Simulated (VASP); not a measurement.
# BN (I4/mmm) in VASP: further runs

The runs below take BN through single point, with HSE06, r2SCAN.

Program: VASP 6.6.1. These are calculated values, not measurements. Logs are shortened: lines on timing, memory, paths and dates and some standing lists are left out, and cuts for length are marked.

### 1 The cell of the first run

It takes space group I4/mmm (No. 139, tetragonal). The conventional cell has a = 2.469 Å, b = 2.469 Å, c = 3.506 Å, α = 90.00°, β = 90.00°, γ = 90.00°. B (site symmetry 4/mmm) is surrounded by 6 N at 1.75 Å. N (site symmetry 4/mmm) is surrounded by 6 B at 1.75 Å.

The cell was built by a generator and needn't be a form met in nature.

### 2 Single point, HSE06 (uniaxial_x strain +0.4%)

Contents of POSCAR:

```
BN
1.0
    0.0000000000      1.7458259350      1.7458259350
    1.7531584039      0.0000000000      1.7458259350
    1.7531584039      1.7458259350      0.0000000000
B N
1 1
Direct
    0.0000000000      0.0000000000      0.0000000000
    0.5000000000      0.5000000000      0.5000000000
```

Contents of INCAR.step1:

```
SYSTEM = BN
PREC = Accurate
ENCUT = 520
EDIFF = 1E-5
ISMEAR = 0
SIGMA = 0.01
LREAL = .FALSE.
LASPH = .TRUE.
NELM = 100
ALGO = Normal
ISIF = 2
LWAVE = .TRUE.
LCHARG = .FALSE.
NBANDS = 11
GGA = PE
```

Contents of INCAR.step2:

```
SYSTEM = BN
PREC = Accurate
ENCUT = 520
EDIFF = 1E-6
ISMEAR = 0
SIGMA = 0.01
LREAL = .FALSE.
LASPH = .TRUE.
NELM = 100
ALGO = Normal
ISIF = 2
LWAVE = .FALSE.
LCHARG = .FALSE.
GGA = PE
LHFCALC = .TRUE.
HFSCREEN = 0.2079
PRECFOCK = Normal
NBANDS = 11
ISTART = 1
```

Contents of KPOINTS:

```
regular mesh
0
G
  8 8 8
  0 0 0
```

Potentials or basis: VASP PAW PBE potentials, release 64 (B, N).

On the command line:

```console
$ cat potpaw_PBE.64/B/POTCAR potpaw_PBE.64/N/POTCAR > POTCAR
$ cp INCAR.step1 INCAR
$ mpirun -np 1 vasp_std > vasp.out
$ cp INCAR.step2 INCAR
$ mpirun -np 1 vasp_std > vasp.out
```

OUTCAR:

```text
SYSTEM = BN
   PREC = Accurate
   ENCUT = 520
   EDIFF = 1E-6
   ISMEAR = 0
   LREAL = .FALSE.
   LASPH = .TRUE.
   NELM = 100
   ISIF = 2
   GGA = PE
   LHFCALC = .TRUE.
   HFSCREEN = 0.2079
   PRECFOCK = Normal
   ISTART = 1

 ion  position               nearest neighbor table
   1  0.000  0.000  0.000-   2 1.75   2 1.75   2 1.75   2 1.75   2 1.75   2 1.75
   2  0.500  0.500  0.500-   1 1.75   1 1.75   1 1.75   1 1.75   1 1.75   1 1.75

  LATTYP: Found a body centered tetragonal cell.
 ALAT       =     2.4689707148
 C/A-ratio  =     1.4201532593

  Lattice vectors:

 A1 = (   1.7531584039,   0.0000000000,   1.7458259350)
 A2 = (   1.7531584039,   0.0000000000,  -1.7458259350)
 A3 = (  -1.7531584039,   1.7458259350,   0.0000000000)

Analysis of symmetry for initial positions (statically):
=====================================================================
 Subroutine PRICEL returns:
 Original cell was already a primitive cell.

 Routine SETGRP: Setting up the symmetry group for a
 body centered tetragonal supercell.

 Subroutine GETGRP returns: Found 16 space group operations
 (whereof 16 operations were pure point group operations)
 out of a pool of 16 trial point group operations.

The static configuration has the point symmetry D_4h.

Analysis of symmetry for dynamics (positions and initial velocities):
=====================================================================
 Subroutine PRICEL returns:
 Original cell was already a primitive cell.

 Routine SETGRP: Setting up the symmetry group for a
 body centered tetragonal supercell.

 Subroutine GETGRP returns: Found 16 space group operations
 (whereof 16 operations were pure point group operations)
 out of a pool of 16 trial point group operations.

The dynamic configuration has the point symmetry D_4h.

 Subroutine INISYM returns: Found 16 space group operations
 (whereof 16 operations are pure point group operations),
 and found     1 'primitive' translations

----------------------------------------------------------------------------------------

                                     Primitive cell

  volume of cell :      10.6869

  direct lattice vectors                    reciprocal lattice vectors
     0.000000000  1.745825935  1.745825935    -0.285199557  0.286397395  0.286397395
     1.753158404  0.000000000  1.745825935     0.285199557 -0.286397395  0.286397395
     1.753158404  1.745825935  0.000000000     0.285199557  0.286397395 -0.286397395

  length of vectors
     2.468970715  2.474160986  2.474160986     0.495364233  0.495364233  0.495364233

  position of ions in fractional coordinates (direct lattice)
     0.000000000  0.000000000  0.000000000
     0.500000000  0.500000000  0.500000000

  ion indices of the primitive-cell ions
   primitive index   ion index
                 1           1
                 2           2

----------------------------------------------------------------------------------------

 KPOINTS: regular mesh

Automatic generation of k-mesh.
 Grid dimensions read from file:
 generate k-points for:    8    8    8

 Generating k-lattice:

  Cartesian coordinates                     Fractional coordinates (reciprocal lattice)
    -0.035649945  0.035799674  0.035799674     0.125000000  0.000000000  0.000000000
     0.035649945 -0.035799674  0.035799674     0.000000000  0.125000000  0.000000000
     0.035649945  0.035799674 -0.035799674     0.000000000  0.000000000  0.125000000

  Length of vectors
     0.061920529  0.061920529  0.061920529

  Shift w.r.t. Gamma in fractional coordinates (k-lattice)
     0.000000000  0.000000000  0.000000000

 Subroutine IBZKPT returns following result:
 ===========================================

 Found     59 irreducible k-points:

 Following reciprocal coordinates:
            Coordinates               Weight
  0.000000  0.000000  0.000000      1.000000
  0.125000  0.000000  0.000000      8.000000
  0.250000  0.000000  0.000000      8.000000
  0.375000  0.000000  0.000000      8.000000
  0.500000  0.000000  0.000000      4.000000
  0.125000  0.125000  0.000000      4.000000
[... 16 lines left out ...]
  0.250000  0.125000  0.125000      4.000000
  0.375000  0.125000  0.125000      8.000000
 [... further k-points ...]
   k-points           NKPTS =     59   k-points in BZ     NKDIM =    512   number of bands    NBANDS=     11
   number of dos      NEDOS =    301   number of ions     NIONS =      2
   total plane-waves  NPLWV =   5832
   dimension x,y,z NGX =    18 NGY =   18 NGZ =   18
   dimension x,y,z NGXF=    36 NGYF=   36 NGZF=   36
   ions per type =               1   1
   NGX,Y,Z   is equivalent  to a cutoff of  12.12, 12.09, 12.09 a.u.
   NGXF,Y,Z  is equivalent  to a cutoff of  24.24, 24.19, 24.19 a.u.
 SYSTEM =  BN
   PREC   = accura    normal or accurate (medium, high low for compatibility)
   ISTART =      1    job   : 0-new  1-cont  2-samecut
   ICHARG =      0    charge: 1-file 2-atom 10-const
   ISPIN  =      1    spin polarized calculation?
   LNONCOLLINEAR =      F non collinear calculations
   LSORBIT =      F    spin-orbit coupling
   LASPH  =      T    aspherical Exc in radial PAW
   ENCUT  =  520.0 eV  38.22 Ry    6.18 a.u.   4.59  4.60  4.60*2*pi/ulx,y,z
   NELM   =    100;   NELMIN=  2; NELMDL=  0     # of ELM steps
   EDIFF  = 0.1E-05   stopping-criterion for ELM
   LREAL  =      F    real-space projection
   EDIFFG = 0.1E-04   stopping-criterion for IOM
   NSW    =      0    number of steps for IOM
   IBRION =     -1    ionic relax: 0-MD 1-quasi-New 2-CG
   NFREE  =      0    steps in history (QN), initial steepest desc. (CG)
   ISIF   =      2    stress and relaxation
   ISYM   =      3    0-nonsym 1-usesym 2-fastsym
   POTIM  = 0.5000    time-step for ionic-motion
   TEBEG  =    0.0;   TEEND  =   0.0 temperature during run
   PSTRESS=    0.0 pullay stress
   NELECT =       8.0000    total number of electrons
   NUPDOWN=      -1.0000    fix difference up-down
   EMIN   =  10.00;   EMAX   =-10.00  energy-range for DOS
   EFERMI =   0.00;   METHOD = LEGACY
   ISMEAR =     0;   SIGMA  =   0.01  broadening in eV -4-tet -1-fermi 0-gaus
   EFERMI_NEDOS =   21; number of points for ismear=-14 and -15
   IALGO  =     38    algorithm
   IMIX   =      1    mixing-type and parameters
     AMIX     =   0.40;   BMIX     =  1.00
     AMIX_MAG =   1.60;   BMIX_MAG =  1.00
  volume/ion in A,a.u.               =       5.34        36.06
  Fermi-wavevector in a.u.,A,eV,Ry     =   1.486462  2.809006 30.063016  2.209569
  Thomas-Fermi vector in A             =   2.599745
   LORBIT       =      0    0 simple, 1 ext, 2 COOP (PROOUT), +10 PAW based schemes
   GGA     = PE    functional components
   LHFCALC =     T    Hartree Fock is set to
   PRECFOCK=normal    Normal, Fast or Accurate (Low or Medium for compatibility)
   ENCUT4O =  -1.0   cutoff for four orbital integrals eV
   NKREDX  =     1    reduce k-point grid by
   NKREDY  =     1    reduce k-point grid by
   NKREDZ  =     1    reduce k-point grid by
   AEXX    =    0.2500 exact exchange contribution
   HFSCREEN=    0.2079 screening length (either q_TF or 0.3 A-1)
   HFSCREENC=   0.2079 screening length for correlation (either q_TF or 0.3 A-1)
   ENCUTFOCK=  -1.0 apply spherical cutoff to Coloumb kernel
   IVDW    =     0    specifies the selected vdW correction
   LEPSILON=     F    determine dielectric tensor
   LRPA    =     F    only Hartree local field effects (RPA)
 non-spin polarized calculation
 Gauss-broadening in eV      SIGMA  =   0.01
  energy-cutoff  :      520.00
  volume of cell :       10.69
 maximum number of plane-waves:       302
  NGX = 14; NGY = 14; NGZ = 14

 number of electron       7.9999998 magnetization

 Free energy of the ion-electron system (eV)
  ---------------------------------------------------
  ext. energy  EPLUGINS =         0.00000000
  ---------------------------------------------------
  free energy    TOTEN  =       -16.58057361 eV

  energy without entropy =      -16.58057361  energy(sigma->0) =      -16.58057361

 E-fermi :   9.7242     XC(G=0): -11.1800

 val. band max:        9.6450545464   @ k =   0.3750   0.1250   0.1250
 cond. band min:      11.8865766694   @ k =   0.5000   0.5000   0.0000
 fundamental gap:      2.2415221230
 Fermi energy:         9.7242075427

 k-point     1 :       0.0000    0.0000    0.0000
  band No.  band energies     occupation
      1     -14.8523      2.00000
      2       8.6871      2.00000
      3       8.6871      2.00000
      4       8.7935      2.00000
      5      20.5428      0.00000
      6      23.6501      0.00000
      7      23.8888      0.00000
      8      23.8888      0.00000
      9      29.7241      0.00000
     10      29.7918      0.00000
     11      29.7918      0.00000

 k-point     2 :       0.1250    0.0000    0.0000
  band No.  band energies     occupation
      1     -14.3806      2.00000
      2       6.7768      2.00000
      3       8.6772      2.00000
      4       8.7356      2.00000
      5      20.8755      0.00000
      6      22.1869      0.00000
      7      22.3366      0.00000
      8      23.6072      0.00000
      9      28.9263      0.00000
     10      30.9019      0.00000
     11      30.9331      0.00000

 k-point     3 :       0.2500    0.0000    0.0000
  band No.  band energies     occupation
      1     -12.9962      2.00000
      2       2.6348      2.00000
      3       8.7317      2.00000
      4       8.7549      2.00000
      5      19.3789      0.00000
      6      19.5047      0.00000
      7      19.9422      0.00000
      8      24.4769      0.00000
      9      29.7165      0.00000
     10      34.0556      0.00000
     11      34.0560      0.00000

 k-point     4 :       0.3750    0.0000    0.0000
  band No.  band energies     occupation
      1     -10.8798      2.00000
      2      -1.6447      2.00000
      3       8.9087      2.00000
      4       8.9237      2.00000
      5      17.1125      0.00000
      6      17.1977      0.00000
      7      18.8268      0.00000
      8      25.2659      0.00000
      9      32.2716      0.00000
     10      38.7486      0.00000
     11      38.7790      0.00000

 k-point     5 :       0.5000    0.0000    0.0000
  band No.  band energies     occupation
      1      -9.2852      2.00000
      2      -4.0262      2.00000
      3       9.0267      2.00000
      4       9.0609      2.00000
      5      16.2307      0.00000
      6      16.2981      0.00000
      7      18.4252      0.00000
      8      25.4996      0.00000
      9      34.3425      0.00000
     10      40.0181      0.00000
     11      43.6353      0.00000
[... 211 lines left out ...]
 k-point    21 :       0.5000    0.5000    0.0000
  band No.  band energies     occupation
      1      -6.2653      2.00000
      2      -3.1753      2.00000
      3       3.5236      2.00000
      4       3.6386      2.00000
      5      11.8866      0.00000
      6      19.6864      0.00000
      7      26.4703      0.00000
      8      26.6927      0.00000
      9      28.4134      0.00000
     10      44.5101      0.00000
     11      47.2135      0.00000

 k-point    22 :       0.0000    0.1250    0.1250
  band No.  band energies     occupation
      1     -14.2246      2.00000
      2       7.6949      2.00000
      3       7.6949      2.00000
      4       8.0436      2.00000
      5      19.7367      0.00000
      6      21.6742      0.00000
      7      23.9434      0.00000
      8      23.9434      0.00000
      9      26.4621      0.00000
     10      32.6385      0.00000
     11      32.6385      0.00000

 k-point    23 :       0.2500    0.1250    0.1250
  band No.  band energies     occupation
      1     -13.5984      2.00000
      2       5.2565      2.00000
      3       6.6094      2.00000
      4       9.5277      2.00000
      5      19.4219      0.00000
      6      20.3886      0.00000
      7      22.7993      0.00000
      8      23.4716      0.00000
      9      28.4629      0.00000
     10      31.3875      0.00000
     11      35.0165      0.00000

 k-point    24 :       0.3750    0.1250    0.1250
  band No.  band energies     occupation
      1     -11.9385      2.00000
      2       1.4423      2.00000
      3       5.7335      2.00000
      4       9.6451      2.00000
      5      17.3275      0.00000
      6      18.5749      0.00000
      7      21.7915      0.00000
      8      24.8436      0.00000
      9      29.9013      0.00000
     10      34.0567      0.00000
     11      39.4999      0.00000

 [... further k-points ...]

------------------------ aborting loop because EDIFF is reached ----------------------------------------

  FORCE on cell =-STRESS in cart. coord.  units (eV):
  Direction    XX          YY          ZZ          XY          YZ          ZX
  --------------------------------------------------------------------------------------
  -------------------------------------------------------------------------------------
  Total       -0.6911490     -0.6338579     -0.6338579      0.0000000      0.0000000      0.0000000
  in kB     -103.6165703    -95.0275385    -95.0275385      0.0000000      0.0000000      0.0000000
  external PRESSURE =     -97.8905491 kB  Pullay stress =       0.0000000 kB

 VOLUME and BASIS-vectors are now :
 -----------------------------------------------------------------------------
  energy-cutoff  :      520.00
  volume of cell :       10.69
      direct lattice vectors                 reciprocal lattice vectors
     0.000000000  1.745825935  1.745825935    -0.285199557  0.286397395  0.286397395
     1.753158404  0.000000000  1.745825935     0.285199557 -0.286397395  0.286397395
     1.753158404  1.745825935  0.000000000     0.285199557  0.286397395 -0.286397395

 POSITION                                       TOTAL-FORCE (eV/Angst)
 -----------------------------------------------------------------------------------
      0.00000      0.00000      0.00000         0.000000      0.000000      0.000000
      1.75316      1.74583      1.74583        -0.000000      0.000000      0.000000
 -----------------------------------------------------------------------------------
    total drift:                                0.000000      0.000000     -0.000000

  FREE ENERGIE OF THE ION-ELECTRON SYSTEM (eV)
  ---------------------------------------------------
  free  energy   TOTEN  =       -16.5805736136 eV

  energy  without entropy=      -16.5805736136  energy(sigma->0) =      -16.58057361
```

Wall time 11 min (1 thread of Intel Xeon Platinum 8488C (Sapphire Rapids), shared host); peak memory 0.22 GiB.

Results:

| Property | Result |
| --- | --- |
| Free energy | -16.5806 eV |
| Pressure | -9.8 GPa |
| Band gap on the k mesh | 2.24 eV, indirect (least direct gap 7.17 eV) |

Stress tensor (GPa, compression positive):
```
-10.36   0.00   0.00
  0.00  -9.50   0.00
  0.00   0.00  -9.50
```

Caveat: the PAW data sets were made with another functional, which shifts forces and pressure a little.

(Part 1 of 3 ends here.)
